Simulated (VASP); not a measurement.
Calculation: PBEsol GGA, VASP's PBE PAW potentials (set 64) (plane waves; VASP).

Input for VASP

**INCAR**
```
ALGO  =  Normal
EDIFF  =  1E-7
ENCUT  =  400
GGA  =  PS
ICHARG  =  11
ISMEAR  =  0
LASPH  =  .TRUE.
LCHARG  =  .FALSE.
LMAXMIX  =  4
LORBIT  =  11
LREAL  =  .FALSE.
LWAVE  =  .FALSE.
NELM  =  100
PREC  =  Accurate
SIGMA  =  0.05
SYSTEM  =  Bi
```

**POSCAR**
```
Bi
1
    3.2202493062     0.0000000000     0.0000000000
    0.0000000000     3.2202493062     0.0000000000
    0.0000000000     0.0000000000     3.2202493062
Bi
1
Direct
  0.0000000000   0.0000000000   0.0000000000
```

### KPOINTS
```
k-points along high-symmetry lines
15
Line-mode
Reciprocal
  0.000000   0.000000   0.000000 ! GAMMA
  0.000000   0.500000   0.000000 ! X

  0.000000   0.500000   0.000000 ! X
  0.500000   0.500000   0.000000 ! M

  0.500000   0.500000   0.000000 ! M
  0.000000   0.000000   0.000000 ! GAMMA

  0.000000   0.000000   0.000000 ! GAMMA
  0.500000   0.500000   0.500000 ! R

  0.500000   0.500000   0.500000 ! R
  0.000000   0.500000   0.000000 ! X

  0.500000   0.500000   0.500000 ! R
  0.500000   0.500000   0.000000 ! M
```

POTCAR, in this order: Bi_d (PBE.64 set). Program: vasp_std. Read from the step before: CHGCAR.

Output of the run:

**OSZICAR**
```
       N       E                     dE             d eps       ncg     rms          rms(c)
DAV:   1     0.966276019535E+02    0.96628E+02   -0.71469E+03  2038   0.130E+03
DAV:   2     0.122574209169E+01   -0.95402E+02   -0.92935E+02  2028   0.321E+02
DAV:   3    -0.391342046442E+01   -0.51392E+01   -0.49544E+01  2332   0.860E+01
DAV:   4    -0.403636632576E+01   -0.12295E+00   -0.12290E+00  2354   0.142E+01
DAV:   5    -0.404105959488E+01   -0.46933E-02   -0.46931E-02  2527   0.247E+00
DAV:   6    -0.404131661962E+01   -0.25702E-03   -0.25702E-03  2778   0.480E-01
DAV:   7    -0.404131928029E+01   -0.26607E-05   -0.26613E-05  2513   0.468E-02
DAV:   8    -0.404131937346E+01   -0.93168E-07   -0.93623E-07  2220   0.698E-03
   1 F= -.40413194E+01 E0= -.40409523E+01  d E =-.734085E-03
```

**OUTCAR**
```
 val. band max:        6.7053209266   @ k =   0.5000   0.5000   0.3571

 cond. band min:       6.7416349130   @ k =   0.3214   0.5000   0.3214



 k-point     1 :       0.0000    0.0000    0.0000
  band No.  band energies     occupation
      1     -16.1717      2.00000
      2     -16.1717      2.00000
      3     -15.8142      2.00000
      4     -15.8142      2.00000
      5     -15.8142      2.00000
      6      -6.5649      2.00000
      7       9.9685      0.00000
      8       9.9685      0.00000
      9       9.9685      0.00000
     10      13.1447      0.00000
     11      14.6665      0.00000

 k-point     2 :       0.0000    0.0357    0.0000
  band No.  band energies     occupation
      1     -16.1715      2.00000
      2     -16.1680      2.00000
      3     -15.8154      2.00000
      4     -15.8154      2.00000
      5     -15.8141      2.00000
      6      -6.5484      2.00000
      7       9.6966      0.00000
      8       9.9871      0.00000
      9       9.9871      0.00000
     10      13.2762      0.00000
     11      14.6789      0.00000

 k-point     3 :       0.0000    0.0714    0.0000
  band No.  band energies     occupation
      1     -16.1709      2.00000
      2     -16.1570      2.00000
      3     -15.8188      2.00000
      4     -15.8188      2.00000
      5     -15.8139      2.00000
      6      -6.4991      2.00000
      7       9.0470      0.00000
      8      10.0428      0.00000
      9      10.0428      0.00000
     10      13.5004      0.00000
     11      14.7162      0.00000

 k-point     4 :       0.0000    0.1071    0.0000
  band No.  band energies     occupation
      1     -16.1700      2.00000
      2     -16.1395      2.00000
      3     -15.8243      2.00000
      4     -15.8243      2.00000
      5     -15.8134      2.00000
      6      -6.4173      2.00000
      7       8.2395      0.00000
      8      10.1342      0.00000
      9      10.1342      0.00000
     10      13.6811      0.00000
...
```

This crystal is a metal: band 7 is empty at Γ and filled further along the path. The "val. band max" and "cond. band min" lines give only the highest filled and lowest empty levels among the sampled k-points, so the small difference between them is no band gap.

The density is held fixed in this step, so its total energy and stress have no physical meaning. Unless said otherwise, spin-orbit coupling is left out, though it shifts the bands of the heavy elements here.

The structure was generated: Bi was put into the simple-cubic type (Pm-3m), which need not be its known phase. It was relaxed first, which changed the volume by -6 %.
